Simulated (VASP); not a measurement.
Calculation: PBEsol GGA, VASP's PBE PAW potentials (set 64) (plane waves; VASP).

VASP ran on this input.

**INCAR**
```
ALGO  =  Normal
EDIFF  =  1E-7
ENCUT  =  520
GGA  =  PS
ISIF  =  2
ISMEAR  =  -5
LASPH  =  .TRUE.
LCHARG  =  .TRUE.
LEFG  =  .TRUE.
LMAXMIX  =  4
LORBIT  =  11
LREAL  =  .FALSE.
LWAVE  =  .FALSE.
NEDOS  =  601
NELM  =  100
PREC  =  Accurate
SYSTEM  =  InAgO2
```

File POSCAR:
```
InAgO2
1
    1.6435646223     0.9489128989     6.2720811199
   -1.6435646223     0.9489128989     6.2720811199
    0.0000000000    -1.8978248057     6.2720811209
In Ag O
1 1 2
Direct
  0.5000000000   0.5000000000   0.5000000000
  1.0000000000   1.0000000000   1.0000000000
  0.8905590452   0.8905590452   0.8905590452
  0.1094409548   0.1094409548   0.1094409548
```

**KPOINTS**
```
Automatic mesh
0
Gamma
9 9 9
0 0 0
```

POTCAR, in this order: In_d Ag O (PBE.64 set). Program: vasp_std.

Output

OSZICAR:
```
       N       E                     dE             d eps       ncg     rms          rms(c)
DAV:   1     0.356636386793E+03    0.35664E+03   -0.18583E+04  3768   0.204E+03
DAV:   2     0.143362603886E+02   -0.34230E+03   -0.32912E+03  4034   0.491E+02
DAV:   3    -0.231122766211E+02   -0.37449E+02   -0.36939E+02  4642   0.161E+02
DAV:   4    -0.243253104821E+02   -0.12130E+01   -0.12089E+01  4164   0.298E+01
DAV:   5    -0.243667755142E+02   -0.41465E-01   -0.41448E-01  5128   0.554E+00    0.146E+01
DAV:   6    -0.211047937055E+02    0.32620E+01   -0.15731E+01  5728   0.510E+01    0.962E+00
DAV:   7    -0.210350859712E+02    0.69708E-01   -0.12280E+00  3896   0.120E+01    0.475E+00
DAV:   8    -0.210129694361E+02    0.22117E-01   -0.30009E-01  5060   0.461E+00    0.184E+00
DAV:   9    -0.210007201459E+02    0.12249E-01   -0.57045E-02  5894   0.315E+00    0.260E-01
DAV:  10    -0.210006160330E+02    0.10411E-03   -0.56163E-03  4152   0.831E-01    0.123E-01
DAV:  11    -0.210006559928E+02   -0.39960E-04   -0.12795E-03  5250   0.306E-01    0.441E-02
DAV:  12    -0.210006681787E+02   -0.12186E-04   -0.63530E-05  5214   0.101E-01    0.248E-02
DAV:  13    -0.210006670926E+02    0.10861E-05   -0.12070E-05  5072   0.362E-02    0.104E-02
DAV:  14    -0.210006673330E+02   -0.24033E-06   -0.22359E-06  5110   0.205E-02    0.248E-03
DAV:  15    -0.210006673073E+02    0.25622E-07   -0.42837E-07  3520   0.764E-03
   1 F= -.21000667E+02 E0= -.21000667E+02  d E =0.000000E+00
```

### OUTCAR
```
------------------------ aborting loop because EDIFF is reached ----------------------------------------
  FORCE on cell =-STRESS in cart. coord.  units (eV):
  Direction    XX          YY          ZZ          XY          YZ          ZX
  --------------------------------------------------------------------------------------
  Total       -0.0576472     -0.0576472     -0.0260787      0.0000000     -0.0000000      0.0000000
  in kB       -1.5736675     -1.5736678     -0.7119031      0.0000000     -0.0000000      0.0000000
  external PRESSURE =      -1.2864128 kB  Pullay stress =       0.0000000 kB
  volume of cell :       58.69
      direct lattice vectors                 reciprocal lattice vectors
     1.643564622  0.948912899  6.272081120     0.304216818  0.175639645  0.053145562
    -1.643564622  0.948912899  6.272081120    -0.304216818  0.175639645  0.053145562
     0.000000000 -1.897824806  6.272081121     0.000000000 -0.351279290  0.053145590
 POSITION                                       TOTAL-FORCE (eV/Angst)
 -----------------------------------------------------------------------------------
      0.00000      0.00000      9.40812         0.000000     -0.000000     -0.000000
      0.00000      0.00000      0.00000        -0.000000      0.000000     -0.000000
      0.00000      0.00000     16.75698        -0.000000     -0.000000     -0.009731
      0.00000      0.00000      2.05927        -0.000000      0.000000      0.009731
 -----------------------------------------------------------------------------------
    total drift:                               -0.000000     -0.000000     -0.000000
  FREE ENERGIE OF THE ION-ELECTRON SYSTEM (eV)
  ---------------------------------------------------
  free  energy   TOTEN  =       -21.0006673073 eV

  energy  without entropy=      -21.0006673073  energy(sigma->0) =      -21.00066731

 total charge

# of ion       s       p       d       tot
------------------------------------------
    1        0.654   0.663  10.073  11.390
    2        0.391   0.239   9.185   9.816
    3        1.555   3.414   0.000   4.969
    4        1.555   3.414   0.000   4.969
--------------------------------------------------
tot          4.155   7.731  19.258  31.144
```
(Selected blocks of OUTCAR.)

The structure comes from a computed database's InAgO2 entry (R-3m); how it stands against other phases isn't given here. It was relaxed first.
